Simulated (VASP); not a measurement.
Computed with PBE GGA, VASP's PBE PAW potentials (set 64) (plane waves; VASP).

The input files of a VASP run:

POSCAR:
```
NbP
6.6265460
  0.5000000000   0.0000000000   0.0000000000
 -0.2500000755   0.4330127641   0.0000000000
  0.0000000000   0.0000000000   0.4879751835
Nb P
1 1
Cart
  0.0000000000   0.0000000000   0.0000000000
  0.2500002248   0.1443374437   0.2439875917
```

INCAR:
```
ALGO  =  Normal
EDIFF  =  1E-6
ENCUT  =  400
GGA  =  PE
ISIF  =  2
ISMEAR  =  0
LASPH  =  .TRUE.
LCHARG  =  .FALSE.
LMAXMIX  =  4
LREAL  =  .FALSE.
LWAVE  =  .FALSE.
NELM  =  100
PREC  =  Accurate
SIGMA  =  0.05
SYSTEM  =  NbP
```

**KPOINTS**
```
Automatic mesh
0
Monkhorst-Pack
5 5 4
0 0 0
```

POTCAR, in this order: Nb_sv P (PBE.64 set). Program: vasp_std.

The run wrote:

OUTCAR:
```
 ion  position               nearest neighbor table
   1  0.000  0.000  0.000-   2 2.50   2 2.50   2 2.50   2 2.50   2 2.50   2 2.50
   2  0.667  0.333  0.500-   1 2.50   1 2.50   1 2.50   1 2.50   1 2.50   1 2.50
  LATTYP: Found a hexagonal cell.
 ALAT       =     3.3132730000
 C/A-ratio  =     0.9759503669
 Subroutine PRICEL returns:
 Original cell was already a primitive cell.
 Subroutine GETGRP returns: Found 12 space group operations
The static configuration has the point symmetry D_3h.
The dynamic configuration has the point symmetry D_3h.
 Subroutine INISYM returns: Found 12 space group operations
 Subroutine IBZKPT returns following result:
 Found     10 irreducible k-points:

 Following reciprocal coordinates:
            Coordinates               Weight
  0.000000  0.000000  0.125000      2.000000
  0.200000  0.000000  0.125000     12.000000
  0.400000  0.000000  0.125000     12.000000
  0.200000  0.200000  0.125000     12.000000
  0.400000  0.200000  0.125000     12.000000
  0.000000  0.000000  0.375000      2.000000
  0.200000  0.000000  0.375000     12.000000
  0.400000  0.000000  0.375000     12.000000
  0.200000  0.200000  0.375000     12.000000
  0.400000  0.200000  0.375000     12.000000
   k-points           NKPTS =     10   k-points in BZ     NKDIM =     10   number of bands    NBANDS=     13
   number of dos      NEDOS =    301   number of ions     NIONS =      2
   total plane-waves  NPLWV =  13824
   dimension x,y,z NGX =    24 NGY =   24 NGZ =   24
   dimension x,y,z NGXF=    48 NGYF=   48 NGZF=   48
   ions per type =               1   1
   PREC   = accura    normal or accurate (medium, high low for compatibility)
   ISTART =      0    job   : 0-new  1-cont  2-samecut
   ICHARG =      2    charge: 1-file 2-atom 10-const
   ISPIN  =      1    spin polarized calculation?
   LNONCOLLINEAR =      F non collinear calculations
   LSORBIT =      F    spin-orbit coupling
   INIWAV =      1    electr: 0-lowe 1-rand  2-diag
...
```

File OSZICAR:
```
       N       E                     dE             d eps       ncg     rms          rms(c)
DAV:   1     0.120714113114E+03    0.12071E+03   -0.85616E+03   260   0.113E+03
DAV:   2    -0.124411705214E+02   -0.13316E+03   -0.12937E+03   310   0.386E+02
DAV:   3    -0.184502141424E+02   -0.60090E+01   -0.55963E+01   406   0.670E+01
DAV:   4    -0.187403635057E+02   -0.29015E+00   -0.28936E+00   375   0.143E+01
DAV:   5    -0.187500538816E+02   -0.96904E-02   -0.96896E-02   433   0.243E+00    0.995E+00
DAV:   6    -0.176197873765E+02    0.11303E+01   -0.38391E+00   440   0.188E+01    0.398E+00
DAV:   7    -0.176199117131E+02   -0.12434E-03   -0.15432E-01   308   0.335E+00    0.231E+00
DAV:   8    -0.176183832819E+02    0.15284E-02   -0.33262E-02   435   0.156E+00    0.399E-01
DAV:   9    -0.176185162164E+02   -0.13293E-03   -0.29963E-03   373   0.401E-01    0.172E-01
DAV:  10    -0.176186185678E+02   -0.10235E-03   -0.52671E-04   363   0.297E-01    0.291E-02
DAV:  11    -0.176186086794E+02    0.98883E-05   -0.27225E-05   336   0.642E-02    0.155E-02
DAV:  12    -0.176186062082E+02    0.24713E-05   -0.24668E-06   261   0.221E-02    0.385E-03
DAV:  13    -0.176186064137E+02   -0.20554E-06   -0.20981E-07   160   0.662E-03
   1 F= -.17618606E+02 E0= -.17618606E+02  d E =-.180930E-08
```

**OUTCAR**
```
------------------------ aborting loop because EDIFF is reached ----------------------------------------
  FORCE on cell =-STRESS in cart. coord.  units (eV):
  Direction    XX          YY          ZZ          XY          YZ          ZX
  --------------------------------------------------------------------------------------
  Total        1.2939926      1.2939930      2.5206203     -0.0000002      0.0000000      0.0000000
  in kB       67.4391820     67.4392013    131.3674975     -0.0000118      0.0000000      0.0000000
  external PRESSURE =      88.7486269 kB  Pullay stress =       0.0000000 kB
  volume of cell :       30.74
      direct lattice vectors                 reciprocal lattice vectors
     3.313273000  0.000000000  0.000000000     0.301816361  0.174253785  0.000000000
    -1.656637000  2.869379000  0.000000000     0.000000000  0.348507465  0.000000000
     0.000000000  0.000000000  3.233590000     0.000000000  0.000000000  0.309253802
 POSITION                                       TOTAL-FORCE (eV/Angst)
 -----------------------------------------------------------------------------------
      0.00000      0.00000      0.00000         0.000000      0.000000      0.000000
      1.65664      0.95646      1.61679        -0.000000      0.000000      0.000000
 -----------------------------------------------------------------------------------
    total drift:                               -0.000252      0.000138      0.000000
  FREE ENERGIE OF THE ION-ELECTRON SYSTEM (eV)
  ---------------------------------------------------
  free  energy   TOTEN  =       -17.6186064137 eV

  energy  without entropy=      -17.6186064119  energy(sigma->0) =      -17.61860641
```
(Selected blocks of OUTCAR.)

OUTCAR:
```
 val. band max:       10.8163321441   @ k =   0.4000   0.2000   0.3750

 cond. band min:      11.1935198829   @ k =   0.0000   0.0000   0.1250


 Fermi energy:        11.0106084320

 k-point     1 :       0.0000    0.0000    0.1250
  band No.  band energies     occupation
      1     -43.6238      2.00000
      2     -19.7171      2.00000
      3     -19.5481      2.00000
      4     -19.5481      2.00000
      5      -1.5006      2.00000
      6       7.7304      2.00000
      7       8.8486      2.00000
      8       8.8486      2.00000
      9      11.1935      0.00000
     10      12.2226      0.00000
     11      12.2226      0.00000
     12      16.4592      0.00000
     13      16.5088      0.00000

 k-point     2 :       0.2000    0.0000    0.1250
  band No.  band energies     occupation
      1     -43.6101      2.00000
      2     -19.7025      2.00000
      3     -19.6857      2.00000
      4     -19.5806      2.00000
      5      -0.8816      2.00000
      6       7.1998      2.00000
      7       8.2704      2.00000
      8       9.2565      2.00000
      9       9.7553      2.00000
     10      12.0512      0.00000
     11      13.9611      0.00000
     12      15.2525      0.00000
     13      15.8879      0.00000

 k-point     3 :       0.4000    0.0000    0.1250
  band No.  band energies     occupation
      1     -43.5880      2.00000
      2     -19.9205      2.00000
      3     -19.6587      2.00000
      4     -19.6326      2.00000
      5       0.3997      2.00000
      6       5.3750      2.00000
      7       7.8697      2.00000
      8       9.4000      2.00000
      9       9.6248      2.00000
     10      12.6638      0.00000
     11      14.2455      0.00000
     12      14.8132      0.00000
     13      15.6642      0.00000

 k-point     4 :       0.2000    0.2000    0.1250
  band No.  band energies     occupation
      1     -43.5922      2.00000
      2     -19.8416      2.00000
      3     -19.6655      2.00000
...
```

The structure was generated: NbP was put into the WC type (P-6m2), which need not be its known phase. The cell was not relaxed at this level. The k-mesh is coarse (spacing up to 0.49 per Å, 2π included), so the numbers may not be converged in it. The space between the printed valence and conduction band edges is no real band gap: band 9 is empty at the first k-point and filled at the second, so this is a metal, and the mesh merely has no level near the Fermi energy. The run is one of a series of settings (KPOINTS 5×5×4 Monkhorst-Pack mesh against the base run), some of them coarse on purpose.
